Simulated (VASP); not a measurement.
Here is a VASP 6.6.1 calculation.

File POSCAR:

```
NbFe3S4
1.0
    5.3848771400      0.0000000000      0.0000000000
    0.0000000000      5.3848771400      0.0000000000
    0.0000000000      0.0000000000      5.3848771400
Fe Nb S
3 1 4
Direct
    0.5000000000      0.0000000000      0.0000000000
    0.0000000000      0.5000000000      0.0000000000
    0.0000000000      0.0000000000      0.5000000000
    0.0000000000      0.0000000000      0.0000000000
    0.2426000000      0.2426000000      0.2426000000
    0.2426000000      0.7574000000      0.7574000000
    0.7574000000      0.7574000000      0.2426000000
    0.7574000000      0.2426000000      0.7574000000
```

File INCAR.step1:

```
SYSTEM = NbFe3S4
PREC = Accurate
ENCUT = 520
ISMEAR = 0
SIGMA = 0.1636
LREAL = .FALSE.
LASPH = .TRUE.
NELM = 100
NBANDS = 40
GGA = PE
ALGO = Normal
EDIFF = 1E-4
LWAVE = .TRUE.
LCHARG = .FALSE.
```

The input INCAR.step2:

```
SYSTEM = NbFe3S4
PREC = Accurate
ENCUT = 520
EDIFF = 1E-7
ISMEAR = 0
SIGMA = 0.1636
LREAL = .FALSE.
LASPH = .TRUE.
NELM = 100
ALGO = Normal
ISIF = 2
LWAVE = .FALSE.
LCHARG = .FALSE.
METAGGA = R2SCAN
LMIXTAU = .TRUE.
NBANDS = 40
ISTART = 1
```

Contents of KPOINTS:

```
regular mesh
0
G
  6 6 6
  0 0 0
```

Potentials or basis: VASP PAW PBE potentials, release 64 (Fe, Nb_sv, S).

Run with:

```console
$ cat potpaw_PBE.64/Fe/POTCAR potpaw_PBE.64/Nb_sv/POTCAR potpaw_PBE.64/S/POTCAR > POTCAR
$ cp INCAR.step1 INCAR
$ mpirun -np 1 vasp_std > vasp.out
$ cp INCAR.step2 INCAR
$ mpirun -np 1 vasp_std > vasp.out
```

**Question.** Predict the band gap on the k mesh.

**Answer.** None (metal or under the smearing width).

**Question.** What does it give for the largest force?

**Answer.** 0.924 eV/Å.

**Question.** What does it give for the pressure?

**Answer.** -3.0 GPa.

Forces on the atoms (eV/Å):
```
Fe   0.000  0.000  0.000
Fe   0.000  0.000  0.000
Fe   0.000  0.000  0.000
Nb   0.000  0.000  0.000
S    0.534  0.534  0.534
S    0.534 -0.534 -0.534
S   -0.534 -0.534  0.534
S   -0.534  0.534 -0.534
```

Caveat: the PAW data sets were made with another functional, which shifts forces and pressure a little; the run has no spin polarisation. Spin polarisation is off, so any magnetic state and its effect on volume and gap are missing.

Cost: the r2SCAN single point behind this (8 atoms in its input) took 3.7 min of wall time on one MPI rank of Intel Xeon 6975P-C (Granite Rapids). The host was shared, so the time is rough.
